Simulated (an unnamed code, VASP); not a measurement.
# InP in two plane-wave programs, part 2 of 2

Wanted: the spread between two codes on one cell, functional and k mesh. The cell is taken from a series of runs on this material, whose earlier steps may have relaxed, scaled, displaced or heated it; both programs get it as it stands.

VASP 6.6.1 and the unnamed code.

So far: Starting point; the unnamed code: G0W0 gap, LDA; VASP: G0W0 gap, LDA.

## 3. VASP: G0W0 gap, LDA (continued)

Level of this step: G0W0 on LDA; plane waves and PAW (In_d_GW, P_GW) (VASP).

Numbers of over 12 decimals in the logs are rounded to 6 here.

OUTCAR, selected parts (step 3):

```text
ion  position               nearest neighbor table
   1  0.000  0.000  0.000-   9 2.52  10 2.52  11 2.52  13 2.52
   2  0.000  0.500  0.000-   9 2.52  10 2.52  12 2.52  14 2.52
   3  0.500  0.500  0.000-   9 2.52  11 2.52  12 2.52  15 2.52
   4  0.500  0.000  0.000-  10 2.52  11 2.52  12 2.52  16 2.52
   5  0.000  0.500  0.500-   9 2.52  13 2.52  14 2.52  15 2.52
   6  0.000  0.000  0.500-  10 2.52  13 2.52  14 2.52  16 2.52
   7  0.500  0.000  0.500-  11 2.52  13 2.52  15 2.52  16 2.52
   8  0.500  0.500  0.500-  12 2.52  14 2.52  15 2.52  16 2.52
   9  0.875  0.375  0.875-   1 2.52   2 2.52   3 2.52   5 2.52
  10  0.875  0.875  0.875-   1 2.52   2 2.52   4 2.52   6 2.52
  11  0.375  0.875  0.875-   1 2.52   3 2.52   4 2.52   7 2.52
  12  0.375  0.375  0.875-   2 2.52   3 2.52   4 2.52   8 2.52
  13  0.875  0.875  0.375-   1 2.52   5 2.52   6 2.52   7 2.52
  14  0.875  0.375  0.375-   2 2.52   5 2.52   6 2.52   8 2.52
  15  0.375  0.375  0.375-   3 2.52   5 2.52   7 2.52   8 2.52
  16  0.375  0.875  0.375-   4 2.52   6 2.52   7 2.52   8 2.52

  LATTYP: Found a face centered cubic cell.
 ALAT       =    11.6538040306

 Subroutine GETGRP returns: Found 24 space group operations
 (whereof 24 operations were pure point group operations)

The static configuration has the point symmetry T_d .

 Found      3 irreducible k-points:

   k-points           NKPTS =      3   k-points in BZ     NKDIM =      8   number of bands    NBANDS=    352

   dimension x,y,z NGX =    48 NGY =   48 NGZ =   48
   dimension x,y,z NGXF=    96 NGYF=   96 NGZF=   96

   ENCUT  =  300.0 eV  22.05 Ry    4.70 a.u.  11.64 11.64 11.64*2*pi/ulx,y,z

   NELECT =     144.0000    total number of electrons

  energy-cutoff  :      300.00
  volume of cell :      395.68
      direct lattice vectors                 reciprocal lattice vectors
     0.000000000  5.826902015 -5.826902015    -0.085808891  0.085808891 -0.085808891
     5.826902015  5.826902015  0.000000000     0.085808891  0.085808891  0.085808891
     5.826902015  0.000000000 -5.826902015     0.085808891 -0.085808891 -0.085808891

 k-points in reciprocal lattice and weights: Automatic mesh
   0.00000000  0.00000000  0.00000000       0.125
   0.50000000  0.00000000  0.00000000       0.500
   0.50000000  0.50000000  0.00000000       0.375

 E-fermi :   4.2383

 QP shifts <psi_nk| G(iteration)W_0 |psi_nk>: iteration 1
 for sc-GW calculations column KS-energies equals QP-energies in previous step
 and V_xc(KS)=  KS-energies - (<T + V_ion + V_H > + <T+V_H+V_ion>^1  + <V_x>^1)
 k-point   1 :       0.0000    0.0000    0.0000
  band No.  KS-energies  QP-energies   sigma(KS)   V_xc(KS)     V^pw_x(r,r')   Z            occupation Imag(sigma)
    ...
     69       2.9238       3.0744     -11.7637     -11.9659     -13.9540       0.7446       2.0000       0.0720
     70       3.9498       4.1825     -12.1440     -12.4520     -14.0724       0.7553       2.0000       0.0569
     71       3.9498       4.1825     -12.1440     -12.4520     -14.0724       0.7553       2.0000       0.0569
     72       3.9498       4.1825     -12.1440     -12.4520     -14.0724       0.7553       2.0000       0.0569
     73       4.5267       5.3968     -10.2136     -11.3501      -6.9028       0.7655       0.0000      -0.0364
     74       5.2844       6.0800      -9.7283     -10.7649      -6.3161       0.7675       0.0000      -0.0392
     75       5.2844       6.0800      -9.7283     -10.7649      -6.3161       0.7675       0.0000      -0.0392
     76       5.2844       6.0800      -9.7283     -10.7649      -6.3161       0.7675       0.0000      -0.0392
    ...

 k-point   2 :       0.5000    0.0000    0.0000
  band No.  KS-energies  QP-energies   sigma(KS)   V_xc(KS)     V^pw_x(r,r')   Z            occupation Imag(sigma)
    ...
     69       3.3570       3.5429     -11.8773     -12.1245     -13.9137       0.7519       2.0000       0.0656
     70       3.3570       3.5429     -11.8773     -12.1245     -13.9137       0.7519       2.0000       0.0656
     71       3.3570       3.5429     -11.8773     -12.1245     -13.9137       0.7519       2.0000       0.0656
     72       3.3570       3.5429     -11.8773     -12.1245     -13.9137       0.7519       2.0000       0.0656
     73       5.5916       6.4070      -9.8042     -10.8749      -6.3422       0.7616       0.0000      -0.0423
     74       5.5916       6.4070      -9.8042     -10.8749      -6.3422       0.7616       0.0000      -0.0423
     75       6.3235       6.9436      -9.0898      -9.9045      -5.4851       0.7611       0.0000      -0.0522
     76       6.3235       6.9436      -9.0898      -9.9045      -5.4851       0.7611       0.0000      -0.0522
    ...

 k-point   3 :       0.5000    0.5000    0.0000
  band No.  KS-energies  QP-energies   sigma(KS)   V_xc(KS)     V^pw_x(r,r')   Z            occupation Imag(sigma)
    ...
     69       2.8649       3.0102     -11.7045     -11.8997     -13.8600       0.7440       2.0000       0.0723
     70       2.8649       3.0102     -11.7045     -11.8997     -13.8600       0.7440       2.0000       0.0723
     71       2.8649       3.0102     -11.7045     -11.8997     -13.8600       0.7440       2.0000       0.0723
     72       2.8649       3.0102     -11.7045     -11.8997     -13.8600       0.7440       2.0000       0.0723
     73       6.2187       6.8413      -8.8624      -9.6751      -5.2832       0.7660       0.0000      -0.0489
     74       6.2187       6.8413      -8.8624      -9.6751      -5.2832       0.7660       0.0000      -0.0489
     75       6.8249       7.6385      -9.7108     -10.7887      -5.9876       0.7549       0.0000      -0.0548
     76       6.8249       7.6385      -9.7108     -10.7887      -5.9876       0.7549       0.0000      -0.0548
    ...
```

## 4. Comparison

Known differences besides the potentials themselves: the two LDA forms differ slightly; fixed occupations in the unnamed code, narrow Gaussian smearing in VASP; the cutoff is 420 eV in the unnamed code and 300 eV in VASP; VASP's log shows a relativistic correction to its local exchange, the unnamed code's none; the unnamed code integrates over frequency by contour deformation, VASP on a grid of NOMEGA points; the unnamed code's G0W0 levels solve the quasiparticle equation, VASP's are linearised. Total energies have different zeros and are not compared.

Both answers:

```tsv
quantity	unnamed code	VASP	difference
G0W0 gap on the mesh (eV)	1.17	1.21	-0.04
Kohn-Sham gap under it (eV)	0.55	0.58	-0.02
```

## 5. What came out

| Property | Result |
| --- | --- |
| difference in G0W0 gap on the mesh (G0W0 gap, LDA) | -0.044 eV |

What this shows: The difference in G0W0 gap on the mesh is -0.044 eV (G0W0 gap, LDA). Such differences can come from data sets, numerical settings and the points named under the comparisons, not from the functional's error against experiment.

Measured cost of the runs behind these results (G0W0, LDA, InP, 16 atoms, k-mesh 2×2×2, screening cutoff 46 eV), on shared hosts:

| program | cutoff | bands | empty bands | frequencies | hardware | wall time |
| --- | --- | --- | --- | --- | --- | --- |
| VASP | 300 eV | 352 | – | – | 1 × NVIDIA H100 80GB HBM3 (shared with other runs) with 1 MPI rank × 3 threads of AMD EPYC 7R13 (Zen 3) | not given |
| unnamed code | 420 eV | – | 280 | contour deformation | 4 threads of Arm Neoverse V1 | 48 s |

Each time is that of one step. Some steps read the files of earlier runs, which need not all be listed here.

[Lines on the potential files, build, host, timing and source positions are cut from VASP's logs without a mark.]

[Logs are printed without paths, hosts, clocks, repeated set-up lines and the standing remarks that a program may print on its own settings, such as how far it seeks lower states.]

[Hosts, paths, dates, database ids (printed as entryN), source tags and the programs' standing remarks are cut or masked in the printed files.]

[VASP runs that did not converge can be left out without a line of their own.]
